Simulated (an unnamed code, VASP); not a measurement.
# Si (generalised stacking fault on (111) of Si (shuffle set)): VASP beside the unnamed code

Aim: how closely do two programs agree when they are given the same cell, functional and k mesh? The cell is taken from a series of runs on this material, whose earlier steps may have relaxed, scaled, displaced or heated it; both programs get it as it stands.

Calculated with the unnamed code; plane waves, with VASP 6.6.1 beside it; single point at r2SCAN.

## (1) Set-up

The cell holds 16 atoms: 16 Si. Cell: a = 3.867 Å, b = 3.867 Å, c = 25.385 Å, α = 85.3°, β = 84.9°, γ = 60.0°. It derives from Si. 64 atoms of Si, stacked on (1 1 1); one fault a cell: the periodic image above is shifted rigidly by 0.322 A along the in-plane vector of length 3.867 A (<110> type); atoms relaxed along the normal alone with the MACE-MP-0b2 potential. Lattice constants are starting values near those of PBE. Folded to one surface cell (a quarter of the atoms). The structure's axis is c.

## (2) VASP: single point, r2SCAN

A single point gives forces, pressure and levels at one fixed geometry, so differences don't come from the geometry; what else differs is listed under the comparison.

Lines of VASP's logs that name or quote its potential files are left out.

File INCAR:

```
SYSTEM = Si
PREC = Accurate
ENCUT = 440
EDIFF = 1E-06
NELM = 120
ISMEAR = -1
SIGMA = 0.025
LREAL = .FALSE.
ALGO = Normal
METAGGA = R2SCAN
LASPH = .TRUE.
NBANDS = 48
LORBIT = 11
LWAVE = .FALSE.
LCHARG = .FALSE.
ISIF = 2
GGA_COMPAT = .FALSE.
EFERMI = MIDGAP
LMIXTAU = .TRUE.
KPAR = 4
```

File POSCAR:

```
Si
1.0
    3.8671600000      0.0000000000      0.0000000000
    1.9335800000      3.3490600000      0.0000000000
    2.2558500000      1.1163500000     25.2602300000
Si
16
Direct
    0.8785600000      0.9028600000      0.2914600000
    0.5321100000      0.5590200000      0.3229300000
    0.4930500000      0.5277800000      0.4166900000
    0.1467000000      0.1840200000      0.4479400000
    0.1076300000      0.1527800000      0.5416900000
    0.7612800000      0.8090200000      0.5729400000
    0.7222200000      0.7777800000      0.6666900000
    0.3758600000      0.4340200000      0.6979400000
    0.3368000000      0.4027800000      0.7916900000
    0.9904400000      0.0590200000      0.8229400000
    0.9513800000      0.0277800000      0.9166900000
    0.6050300000      0.6840200000      0.9479400000
    0.5659600000      0.6527800000      0.0416900000
    0.2196100000      0.3090200000      0.0729400000
    0.1805500000      0.2777800000      0.1667000000
    0.8341000000      0.9339400000      0.1981700000
```

File KPOINTS:

```
Automatic mesh
0
Gamma
5 5 1
0 0 0
```

PAW data sets: Si (PBE family, release 64).

Command:

```console
mpirun -np 4 vasp_std
```

Numbers of over 12 decimals in the logs are rounded to 6 here.

Output:

```text
[banner, memory and clock lines left out]
running    4 mpi-ranks, on    1 nodes
 distrk:  each k-point on    1 cores,    4 groups
 distr:  one band on    1 cores,    1 groups

 POSCAR found type information on POSCAR Si
 POSCAR found :  1 types and      16 ions
|                                                                             |
|               ----> ADVICE to this user running VASP <----                  |
|                                                                             |
|     You enforced a specific xc type in the INCAR file but a different       |
|     [... a line on the potential file left out ...]
|     I HOPE YOU KNOW WHAT YOU ARE DOING!                                     |
|                                                                             |

 LDA part: xc-table for (None), standard interpolation
 POSCAR, INCAR and KPOINTS ok, starting setup
 FFT: planning ... GRIDC
 FFT: planning ... GRID_SOFT
 FFT: planning ... GRID
 WAVECAR not read
 entering main loop
       N       E                     dE             d eps       ncg     rms          rms(c)
DAV:   1     0.756600641370E+02    0.75660E+02   -0.22651E+04  1248   0.995E+02
DAV:   2    -0.137630070017E+03   -0.21329E+03   -0.20001E+03  1560   0.158E+02
DAV:   3    -0.149209655233E+03   -0.11580E+02   -0.11402E+02  1608   0.335E+01
DAV:   4    -0.149433218564E+03   -0.22356E+00   -0.22253E+00  1584   0.582E+00
DAV:   5    -0.149439459663E+03   -0.62411E-02   -0.62350E-02  1536   0.855E-01    0.167E+01
DAV:   6    -0.148123857789E+03    0.13156E+01   -0.67024E-01  1528   0.271E+00    0.113E+01
DAV:   7    -0.141024669924E+03    0.70992E+01   -0.57617E-01  1384   0.356E+00    0.958E-01
DAV:   8    -0.147513165741E+03   -0.64885E+01   -0.98213E-01  1288   0.426E+00    0.121E+00
DAV:   9    -0.147415272574E+03    0.97893E-01   -0.53144E-03  1664   0.269E-01    0.128E+00
DAV:  10    -0.147445717936E+03   -0.30445E-01   -0.13560E-04  1472   0.611E-02    0.139E+00
DAV:  11    -0.144541487240E+03    0.29042E+01   -0.13975E-01  1272   0.178E+00    0.261E-01
DAV:  12    -0.144084649758E+03    0.45684E+00   -0.11263E-02  1448   0.528E-01    0.400E-01
DAV:  13    -0.143154691207E+03    0.92996E+00   -0.24017E-02  1296   0.814E-01    0.416E-01
DAV:  14    -0.142127971265E+03    0.10267E+01   -0.24755E-02  1264   0.776E-01    0.422E-01
[...]
DAV:  59    -0.140086271623E+03   -0.70034E-03   -0.21873E-05  1440   0.234E-02    0.129E-02
DAV:  60    -0.140086928009E+03   -0.65639E-03   -0.16766E-05  1264   0.222E-02    0.117E-02
DAV:  61    -0.140087642678E+03   -0.71467E-03   -0.24120E-05  1264   0.272E-02    0.851E-03
DAV:  62    -0.140089418696E+03   -0.17760E-02   -0.58511E-04  1264   0.125E-01    0.117E-02
DAV:  63    -0.140089422343E+03   -0.36472E-05   -0.23812E-05  1568   0.180E-02    0.972E-03
DAV:  64    -0.140089433323E+03   -0.10979E-04   -0.11473E-06   896   0.614E-03    0.895E-03
DAV:  65    -0.140089404911E+03    0.28411E-04   -0.38343E-06  1264   0.911E-03    0.785E-03
DAV:  66    -0.140089405668E+03   -0.75652E-06   -0.63127E-07   688   0.583E-03
   1 F= -.14008941E+03 E0= -.14008941E+03  d E =-.152145E-06
```

Hardware: 4 MPI ranks of Intel Xeon Platinum 8488C (Sapphire Rapids), shared host.

From OUTCAR (step 2):

```text
ion  position               nearest neighbor table
   1  0.879  0.903  0.291-   2 2.37   2 2.37   2 2.37  16 2.38
   2  0.532  0.559  0.323-   3 2.37   1 2.37   1 2.37   1 2.37
   3  0.493  0.528  0.417-   4 2.37   4 2.37   4 2.37   2 2.37
   4  0.147  0.184  0.448-   3 2.37   5 2.37   3 2.37   3 2.37
   5  0.108  0.153  0.542-   6 2.37   4 2.37   6 2.37   6 2.37
   6  0.761  0.809  0.573-   5 2.37   7 2.37   5 2.37   5 2.37
   7  0.722  0.778  0.667-   8 2.37   8 2.37   6 2.37   8 2.37
   8  0.376  0.434  0.698-   7 2.37   7 2.37   9 2.37   7 2.37
   9  0.337  0.403  0.792-  10 2.37  10 2.37   8 2.37  10 2.37
  10  0.990  0.059  0.823-   9 2.37   9 2.37  11 2.37   9 2.37
  11  0.951  0.028  0.917-  12 2.37  10 2.37  12 2.37  12 2.37
  12  0.605  0.684  0.948-  11 2.37  13 2.37  11 2.37  11 2.37
  13  0.566  0.653  0.042-  14 2.37  12 2.37  14 2.37  14 2.37
  14  0.220  0.309  0.073-  13 2.37  13 2.37  13 2.37  15 2.37
  15  0.181  0.278  0.167-  14 2.37  16 2.37  16 2.37  16 2.37
  16  0.834  0.934  0.198-  15 2.37  15 2.37  15 2.37   1 2.38

  LATTYP: Found a triclinic cell.
 ALAT       =     3.8671600000
 B/A-ratio  =     1.0000002686
 C/A-ratio  =     6.5643306564
 COS(alpha) =     0.0063476517
 COS(beta)  =     0.0888643622
 COS(gamma) =     0.4999998657

 Subroutine GETGRP returns: Found  2 space group operations
 (whereof  1 operations were pure point group operations)

The static configuration has the point symmetry C_1 .
 The point group associated with its full space group is S_2 .

 Found     13 irreducible k-points:

   k-points           NKPTS =     13   k-points in BZ     NKDIM =     13   number of bands    NBANDS=     48

   dimension x,y,z NGX =    28 NGY =   28 NGZ =  180
   dimension x,y,z NGXF=    56 NGYF=   56 NGZF=  360

   ENCUT  =  440.0 eV  32.34 Ry    5.69 a.u.   6.61  6.61 43.42*2*pi/ulx,y,z

   NELECT =      64.0000    total number of electrons

 k-points in reciprocal lattice and weights: Automatic mesh
   0.00000000  0.00000000  0.00000000       0.040
   0.20000000  0.00000000 -0.00000000       0.080
   0.40000000  0.00000000 -0.00000000       0.080
   0.00000000  0.20000000  0.00000000       0.080
   0.20000000  0.20000000  0.00000000       0.080
   0.40000000  0.20000000  0.00000000       0.080
  -0.40000000  0.20000000  0.00000000       0.080
  -0.20000000  0.20000000  0.00000000       0.080
   0.00000000  0.40000000  0.00000000       0.080
   0.20000000  0.40000000  0.00000000       0.080
   0.40000000  0.40000000  0.00000000       0.080
  -0.40000000  0.40000000  0.00000000       0.080
  -0.20000000  0.40000000  0.00000000       0.080

 average (electrostatic) potential at core
       1 -86.4147       2 -86.4105       3 -86.4012       4 -86.4026       5 -86.4019
       6 -86.4019       7 -86.4017       8 -86.4019       9 -86.4018      10 -86.4018
      11 -86.4018      12 -86.4019      13 -86.4025      14 -86.4013      15 -86.4104
      16 -86.4147

 E-fermi :   5.9399

 k-point     1 :       0.0000    0.0000    0.0000
  band No.  band energies     occupation
    ...
     28       5.2407      2.00000
     29       5.2585      2.00000
     30       5.4783      2.00000
     31       5.5295      2.00000
     32       5.6180      1.99999
     33       7.3395      0.00000
     34       7.4649      0.00000
     35       7.4685      0.00000
     36       7.8224      0.00000
     37       7.8236      0.00000
    ...

 k-point     2 :       0.2000    0.0000   -0.0000
  band No.  band energies     occupation
    ...
     28       4.4801      2.00000
     29       4.6306      2.00000
     30       4.7525      2.00000
     31       4.9029      2.00000
     32       5.0547      2.00000
     33       7.1572      0.00000
     34       7.3685      0.00000
     35       7.5819      0.00000
     36       7.7709      0.00000
     37       8.1856      0.00000
    ...

 k-point     3 :       0.4000    0.0000   -0.0000
  band No.  band energies     occupation
    ...
     28       3.6190      2.00000
     29       3.7417      2.00000
     30       4.2264      2.00000
     31       4.2963      2.00000
     32       4.4503      2.00000
     33       6.2797      0.00000
     34       6.6436      0.00000
     35       6.9560      0.00000
     36       7.0097      0.00000
     37       7.0927      0.00000
    ...

  Total       -2.6671409     -2.4867630     -3.7256349      0.0315771     -0.0586840     -1.4065444
  in kB      -13.0618345    -12.1784668    -18.2456150      0.1546431     -0.2873941     -6.8882936
  external PRESSURE =     -14.4953054 kB  Pullay stress =       0.0000000 kB

  energy-cutoff  :      440.00
  volume of cell :      327.15
      direct lattice vectors                 reciprocal lattice vectors
     3.867160000  0.000000000  0.000000000     0.258587697 -0.149295623 -0.016495055
     1.933580000  3.349060000  0.000000000     0.000000000  0.298591246 -0.013195934
     2.255850000  1.116350000 25.260230000     0.000000000  0.000000000  0.039587921

 POSITION                                       TOTAL-FORCE (eV/Angst)
 -----------------------------------------------------------------------------------
      5.80077      3.34910      7.36235        -0.376647      0.007733      0.011340
      3.86715      2.23269      8.15729         0.081950     -0.011012     -0.030494
      3.86720      2.23274     10.52569        -0.084021     -0.003312      0.010830
      1.93362      1.11635     11.31507         0.013542      0.000384     -0.012587
      1.93361      1.11639     13.68321        -0.015197     -0.000902      0.011955
      5.80076      3.34906     14.47260         0.003285      0.000463     -0.011390
      5.80079      3.34909     16.84074        -0.003672     -0.000519      0.011462
      3.86717      2.23270     17.63012         0.001698      0.000471     -0.011433
      3.86720      2.23274     19.99827        -0.001698     -0.000471      0.011433
      5.80074      1.11635     20.78765         0.003672      0.000519     -0.011462
      5.80077      1.11638     23.15580        -0.003285     -0.000463      0.011390
      5.80077      3.34906     23.94518         0.015197      0.000902     -0.011955
      3.54491      2.23274      1.05310        -0.013542     -0.000384      0.012587
      1.61132      1.11635      1.84248         0.084021      0.003312     -0.010830
      1.61138      1.11640      4.21088        -0.081950      0.011012      0.030494
      5.47849      3.34905      5.00582         0.376647     -0.007733     -0.011340
 -----------------------------------------------------------------------------------
    total drift:                               -0.000095      0.000114      0.005803

  FREE ENERGIE OF THE ION-ELECTRON SYSTEM (eV)
  ---------------------------------------------------
  free  energy   TOTEN  =      -140.0894056677 eV

  energy  without entropy=     -140.0894055156  energy(sigma->0) =     -140.08940559

 total charge
# of ion       s       p       d       tot
------------------------------------------
    1        0.743   0.950   0.000   1.693
    2        0.743   0.951   0.000   1.694
    3        0.743   0.953   0.000   1.696
    4        0.743   0.953   0.000   1.696
    5        0.743   0.953   0.000   1.696
    6        0.742   0.953   0.000   1.696
    7        0.742   0.953   0.000   1.696
    8        0.742   0.953   0.000   1.696
    9        0.742   0.953   0.000   1.696
   10        0.742   0.953   0.000   1.696
   11        0.742   0.953   0.000   1.696
   12        0.743   0.953   0.000   1.696
   13        0.743   0.953   0.000   1.696
   14        0.743   0.953   0.000   1.696
   15        0.743   0.951   0.000   1.694
   16        0.743   0.950   0.000   1.693
--------------------------------------------------
tot         11.882  15.242   0.000  27.124

[... 3 further parts left out ...]
```

The run ends at a pressure of -1.45 GPa, with forces up to 0.38 eV/Å.

## (3) the unnamed code: single point, r2SCAN

The unnamed code runs on its default PAW (the set named soft_2) files.

The same cell, functional, mesh and smearing now go to the unnamed code, which takes its cutoff from its data sets.

File input.yaml:

```yaml
crystal:
  lattice:
    - [3.86716, 0.0, 0.0]
    - [1.93358, 3.34906, 0.0]
    - [2.25585, 1.11635, 25.26023]
  atoms:
    - { symbol: Si, position: [0.87856, 0.90286, 0.29146] }
    - { symbol: Si, position: [0.53211, 0.55902, 0.32293] }
    - { symbol: Si, position: [0.49305, 0.52778, 0.41669] }
    - { symbol: Si, position: [0.1467, 0.18402, 0.44794] }
    - { symbol: Si, position: [0.10763, 0.15278, 0.54169] }
    - { symbol: Si, position: [0.76128, 0.80902, 0.57294] }
    - { symbol: Si, position: [0.72222, 0.77778, 0.66669] }
    - { symbol: Si, position: [0.37586, 0.43402, 0.69794] }
    - { symbol: Si, position: [0.3368, 0.40278, 0.79169] }
    - { symbol: Si, position: [0.99044, 0.05902, 0.82294] }
    - { symbol: Si, position: [0.95138, 0.02778, 0.91669] }
    - { symbol: Si, position: [0.60503, 0.68402, 0.94794] }
    - { symbol: Si, position: [0.56596, 0.65278, 0.04169] }
    - { symbol: Si, position: [0.21961, 0.30902, 0.07294] }
    - { symbol: Si, position: [0.18055, 0.27778, 0.1667] }
    - { symbol: Si, position: [0.8341, 0.93394, 0.19817] }
kpoints:
  mp_grid: { grid: [5, 5, 1] }
hamiltonian:
  xc: r2scan
scf:
  occupations: { method: fermi_dirac, width: 0.025 }
output:
  forces: true
```

Command:

```console
dft run input.yaml --threads 4 --pin off --max-ram 8192MiB --backend cpu --events-out ev --progress --plain --runs-dir out
```

Output:

```text
Engine: dft, x86_64-unknown-linux-gnu
Pseudopotentials: kind: paw
Pseudopotential: Si, paw, valence charge 4, recommended cutoff 500 eV (meta_gga), Si.paw
Functional definition: r2SCAN
  parameter k0 = 0.174
  parameter k1 = 0.065
  parameter a1 = 4.9479
  exchange = r2scan_x(k0 = k0, k1 = k1, a1 = a1)
  correlation = r2scan_c
Crystal: 16 atoms, lattice volume = 327.154 Å³
Basis set: ecut = 500 eV, 8263 PW (Γ), exchange–correlation on 120×120×768 points (64 copies of the dense FFT grid, shifted against one another)
Bands: 48, of which v1, the nominal top of the filled ones, is band 32 counted from 1 (31 counted from 0)
Symmetry: 2 space group operations
Space group: P-1 (ITA 2), of the structure as read, at distance tolerance 6.9e-5 Å
k-points: 13 of 25
Non-local potential: Si, projectors of the file, l = 0: 2, l = 1: 2, l = 2: 2
PAW form: soft (Blöchl's): semilocal exchange-correlation on the pseudo side does not see the compensation charge
PAW frozen core: Si, regenerated for the run's functional (the file was generated under x = pbe(κ = 0.804, μ = 0.219515), c = pbe(β = 0.066725))
PAW one-centre angular grid: Si, 302 points (default); XC on 160 Gauss nodes
Initial density: superposition of atomic densities (neutral atoms: chi_scale 0, normalization atom), corrected by the library's trained network
Initial wavefunctions: pseudopotential atomic-orbital guess
Functional: x = r2scan, c = r2scan; τ floored in thin density (d = 2e-4 eV/Å³)
SCF iter   1: F=—  HF=-10224.635066 eV  |F-HF|=—  |Δ(HF+E_count)|=         —  Δρ=3.28e-3  dr2=2.62e-2  dr2_τ=9.42e-2  ethr=1.77e-3  ⟨swp⟩=8.1  Hψ=3275  notcnv=0  defer=22
preconditioner: auto → Resta (q_TF=auto, 2.079 Å⁻¹)  ε∞=4.9  [insulator: Δε(μ)=0.620 eV  Ē_g=8.336 eV  σ=0.025 eV  W_gap=1.00  n_scr=60 (ndim 8)  ℏωp=16.4 eV  f_vac=0.000  D(μ)=0.00/eV (n_scr^D=0)  ε∞_Penn≈4.9]
SCF iter   2: F=—  HF=-10224.755066 eV  |F-HF|=—  |Δ(HF+E_count)|=   1.20e-1  Δρ=2.23e-3  dr2=1.18e-2  dr2_τ=4.56e-5  ethr=4.10e-5  ⟨swp⟩=2.8  Hψ=1258  notcnv=0  defer=115
SCF iter   3: F=—  HF=-10224.753255 eV  |F-HF|=—  |Δ(HF+E_count)|=   1.81e-3  Δρ=3.83e-4  dr2=3.28e-4  dr2_τ=1.38e-5  ethr=1.85e-5  ⟨swp⟩=3.0  Hψ=1018  notcnv=0  defer=50
automatic band count: iteration 3 solves 43 bands in place of 48: the levels show a gap, and the empty bands left out lie too high to hold charge; the band table lists the bands solved (type scf.n_extra_bands for more)
SCF iter   4: F=—  HF=-10224.753462 eV  |F-HF|=—  |Δ(HF+E_count)|=   2.07e-4  Δρ=5.66e-5  dr2=4.33e-6  dr2_τ=1.07e-7  ethr=5.12e-7  ⟨swp⟩=3.0  Hψ=1045  notcnv=0  defer=50
SCF iter   5: F=—  HF=-10224.753383 eV  |F-HF|=—  |Δ(HF+E_count)|=   7.92e-5  Δρ=1.31e-5  dr2=4.20e-7  dr2_τ=6.15e-9  ethr=6.77e-9  ⟨swp⟩=2.0  Hψ=923  notcnv=0  defer=50
SCF iter   6: F=—  HF=-10224.753383 eV  |F-HF|=—  |Δ(HF+E_count)|=   3.63e-7  Δρ=3.37e-6  dr2=1.21e-7  dr2_τ=5.13e-10  ethr=1.56e-10  ⟨swp⟩=4.7  Hψ=1905  notcnv=0
SCF iter   7: F=-10224.753383 eV  HF=-10224.753383 eV  |F-HF|=3.87e-10  |Δ(HF+E_count)|=   1.07e-8  Δρ=1.02e-6  dr2=5.56e-9  dr2_τ=7.09e-11  ethr=1.56e-10  ⟨swp⟩=4.0  Hψ=1624  notcnv=0
SCF 1 converged in 7 iterations: F = -10224.753383 eV  dr2 = 5.56e-9
  greatest PAW one-centre occupation: 0.641 electrons in one spin orbital (limit 2), on the Si atom at site 14 (counted from 0), in its partial waves of l = 0
SCF converged after 7 iterations
Free energy (F): -10224.753383 eV
Harris-Foulkes:  -10224.753383 eV  (|F-HF|=3.87e-10)
Internal energy: -10224.753383 eV  (E = F + TS)
E sigma→0 (E₀):  -10224.753383 eV
Entropy (-TS):   -0.000000 eV (-0.000 meV/atom)
Fermi energy:    6.341709 eV
--- Per-component energies (eV) ---
  E_band       = 45.652423
  E_kinetic    = 643.473322
  E_local      = -436.649011  (includes V_loc(G=0)·N_el)
  E_nonlocal   = 398.247740
  E_hartree    = 121.386957
  E_xc         = -822.391091
  E_vxc        = -793.578048  (∫ρ·V_xc dr)
  E_paw        = -8311.824452  (= ΣΔE_a)
  E_vpaw       = -39.663723  (= ΣTr[D̂ρ^β])
  E_aug_tail   = 0.000067  (compensation charges beyond the density's cutoff)
  E_vtau       = 31.047477  (kinetic-family band-sum trace: ∫τ·v_τ [+ j·A + Jᵃ·Aᵃ] dr)
  E_ewald      = -1815.773988
  E_core_change = -1.222928  (= ΣΔE_core)
  E_smearing   = -0.000000  (= −TS)
  E_closure    = -0.000000  (closes the sum)
  Σ components = -10224.753383   (vs F -10224.753383, Δ=0.00e0)
--- Forces (eV/Å), atoms counted from 1 ---
  atom   1  Si    -0.37338080     0.00763316     0.01018581
  atom   2  Si     0.08267394    -0.01092940    -0.03009809
  atom   3  Si    -0.08378055    -0.00331099     0.01068235
  atom   4  Si     0.01356683     0.00036423    -0.01244269
  atom   5  Si    -0.01521925    -0.00086158     0.01183164
  atom   6  Si     0.00337596     0.00044620    -0.01125238
  atom   7  Si    -0.00373273    -0.00050788     0.01134944
  atom   8  Si     0.00169147     0.00043072    -0.01131518
  atom   9  Si    -0.00169147    -0.00043072     0.01131518
  atom  10  Si     0.00373273     0.00050788    -0.01134944
  atom  11  Si    -0.00337596    -0.00044620     0.01125238
  atom  12  Si     0.01521925     0.00086158    -0.01183164
  atom  13  Si    -0.01356683    -0.00036423     0.01244269
  atom  14  Si     0.08378055     0.00331099    -0.01068235
  atom  15  Si    -0.08267394     0.01092940     0.03009809
  atom  16  Si     0.37338080    -0.00763316    -0.01018581
  max |Σ_I F_I| component: 0.00e0 eV/Å
```

The job ended after 6.9 s (4 threads of Intel Xeon Platinum 8488C (Sapphire Rapids), shared host; peak memory 1.6 GiB).

In the SCF lines HF is the Harris–Foulkes energy and dr2 the Hartree energy of the density residual, in eV; the loop may stop once dr2 is under the threshold and the program's other checks hold. Hψ counts applications of the Hamiltonian.

## (4) Differences

Known differences besides the potentials themselves: VASP keeps PBE cores, the unnamed code makes them for the functional; the cutoff is 500 eV in the unnamed code and 440 eV in VASP. Total energies have different zeros and are not compared.

The two programs side by side:

| quantity | unnamed code | VASP | difference |
| --- | --- | --- | --- |
| gap on the k mesh (eV) | 0.648 | 0.662 | -0.014 |

Forces on 7 of the 16 atoms, those with the largest forces and the largest differences (eV/Å; atoms numbered as in POSCAR):

| atom | unnamed code x, y, z | VASP x, y, z |
| --- | --- | --- |
| Si1 | -0.373, 0.008, 0.010 | -0.377, 0.008, 0.011 |
| Si2 | 0.083, -0.011, -0.030 | 0.082, -0.011, -0.030 |
| Si3 | -0.084, -0.003, 0.011 | -0.084, -0.003, 0.011 |
| Si12 | 0.015, 0.001, -0.012 | 0.015, 0.001, -0.012 |
| Si14 | 0.084, 0.003, -0.011 | 0.084, 0.003, -0.011 |
| Si15 | -0.083, 0.011, 0.030 | -0.082, 0.011, 0.030 |
| Si16 | 0.373, -0.008, -0.010 | 0.377, -0.008, -0.011 |

The forces differ by 0.7 meV/Å r.m.s., which is 0.9 % of the r.m.s. force of 0.08 eV/Å (both taken over all components). A gap on the mesh is an upper bound, since the band edges may lie between its points.

[end of part 1 of 2]

[Lines on the potential files, build, host, timing and source positions are cut from VASP's logs without a mark.]

[Logs are printed without paths, hosts, clocks, repeated set-up lines and the standing remarks that a program may print on its own settings, such as how far it seeks lower states.]

[Hosts, paths, dates, database ids (printed as entryN), source tags and the programs' standing remarks are cut or masked in the printed files.]
